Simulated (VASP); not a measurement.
Input for VASP

**POSCAR**
```
ZrN
1
    0.0000000000     2.3358000000     2.3358000000
    2.3358000000     0.0000000000     2.3358000000
    2.3358000000     2.3358000000     0.0000000000
Zr N
1 1
Direct
  0.0000000000   0.0000000000   0.0000000000
  0.5000000000   0.5000000000   0.5000000000
```

### INCAR
```
SYSTEM = ZrN
PREC = Accurate
ENCUT = 520
EDIFF = 1E-6
NELM = 100
ALGO = Normal
LREAL = .FALSE.
LASPH = .TRUE.
ISMEAR = 1
SIGMA = 0.1
GGA = PE
LMAXMIX = 4
LWAVE = .FALSE.
LCHARG = .FALSE.
ISIF = 2
LSORBIT = .TRUE.
MAGMOM = 0 0 0 0 0 0
GGA_COMPAT = .FALSE.
```

File KPOINTS:
```
Automatic mesh
0
Gamma
10 10 10
0 0 0
```

POTCAR, in this order: Zr_sv N (PBE.64 set). Program: vasp_std.

The run wrote:

standard output:
```
 POSCAR found type information on POSCAR ZrN
 POSCAR found :  2 types and       2 ions
 Reading from existing POTCAR

 -----------------------------------------------------------------------------
|                                                                             |
|     EEEEEEE  RRRRRR   RRRRRR   OOOOOOO  RRRRRR      ###     ###     ###     |
|     E        R     R  R     R  O     O  R     R     ###     ###     ###     |
|     E        R     R  R     R  O     O  R     R     ###     ###     ###     |
|     EEEEE    RRRRRR   RRRRRR   O     O  RRRRRR       #       #       #      |
|     E        R   R    R   R    O     O  R   R                               |
|     E        R    R   R    R   O     O  R    R      ###     ###     ###     |
|     EEEEEEE  R     R  R     R  OOOOOOO  R     R     ###     ###     ###     |
|                                                                             |
|     ERROR: Noncollinear calculations require that VASP is compiled          |
|     without the flag -DNGXhalf and-DNGZhalf.                                |
|     You probably tried to run a noncollinear calculation                    |
|     (LNONCOLLINEAR=T) with the executable vasp_std. Use vasp_ncl            |
|     instead!                                                                |
|                                                                             |
|       ---->  I REFUSE TO CONTINUE WITH THIS SICK JOB ... BYE!!! <----       |
|                                                                             |
 -----------------------------------------------------------------------------
```

Problem. Read the log: what went wrong, and how is it fixed?

Solution. The cause: LSORBIT needs the non-collinear program vasp_ncl. VASP stops with an error: ERROR: Noncollinear calculations require that VASP is compiled without the flag -DNGXhalf and-DNGZhalf. You probably tried to run a noncollinear calculation (LNONCOLLINEAR=T) with the executable vasp_std. Use vasp_ncl instead! ----> I REFUSE TO CONTINUE WITH THIS SICK JOB ... BYE!!! <---- To mend it, run vasp_ncl.

The mended run (PBE GGA with spin-orbit coupling, plane waves, VASP's PBE PAW potentials (set 64)) converges, and its OSZICAR ends with
```
   1 F= -.20393068E+02 E0= -.20392766E+02  d E =-.906108E-03  mag=    -0.0000    -0.0000     0.0000
```

The compound is ZrN in the rock salt structure. The cell was not relaxed at this level.
